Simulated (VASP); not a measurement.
A convergence study with VASP on WS$_{2}$ (space group no. 194 when undisturbed): a few settings are varied, all else stays as given below, so the limit is that of these other settings. One atom is moved off its site, so that forces are finite.

```yaml
crystal:
  lattice:
    - [1.57028, -2.71980, 0.00000]
    - [1.57028, 2.71980, 0.00000]
    - [0.00000, 0.00000, 12.28304]
  atoms:
    - { symbol: W, position: [0.33333, 0.66667, 0.25407] }
    - { symbol: W, position: [0.66667, 0.33333, 0.75000] }
    - { symbol: S, position: [0.33333, 0.66667, 0.87800] }
    - { symbol: S, position: [0.66667, 0.33333, 0.37800] }
    - { symbol: S, position: [0.66667, 0.33333, 0.12200] }
    - { symbol: S, position: [0.33333, 0.66667, 0.62200] }
```

Method: PBE GGA, VASP's PBE PAW potentials (set 64) (plane waves; VASP). The last row used: 300 eV cut-off, 9×9×2 Γ-centred mesh, Fermi-Dirac smearing of 0.050 eV, potentials W_sv S.

```csv
setting,E (eV/atom),pressure (GPa),largest force (eV/Å),irreducible k-points
EDIFF = 1E-01,…,…,…,24
EDIFF = 1E-02,-7.8547,7.70,1.676,24
EDIFF = 1E-03,-7.8542,…,…,24
EDIFF = 1E-04,-7.8542,5.29,1.676,24
EDIFF = 1E-05,-7.8542,5.27,1.677,24
EDIFF = 1E-06,-7.8542,5.27,1.677,24
EDIFF = 1E-07,-7.8542,5.27,1.677,24
EDIFF = 1E-08,-7.8542,5.27,1.677,24
EDIFF = 1E-10,-7.8542,5.27,1.677,24
```

Q: Fill in the missing entries.

A: 
- EDIFF = 1E-03, pressure (GPa): 5.45
- EDIFF = 1E-03, largest force (eV/Å): 1.678
- EDIFF = 1E-01, E (eV/atom): -7.8545
- EDIFF = 1E-01, pressure (GPa): 7.63
- EDIFF = 1E-01, largest force (eV/Å): 1.665

Left out are rungs that failed or repeat a setting and relaxations that didn't move; long series are thinned to 24 rows.

The structure is a typed WS2 crystal (space group no. 194). The cell was not relaxed at this level, it is distorted from the ideal structure.
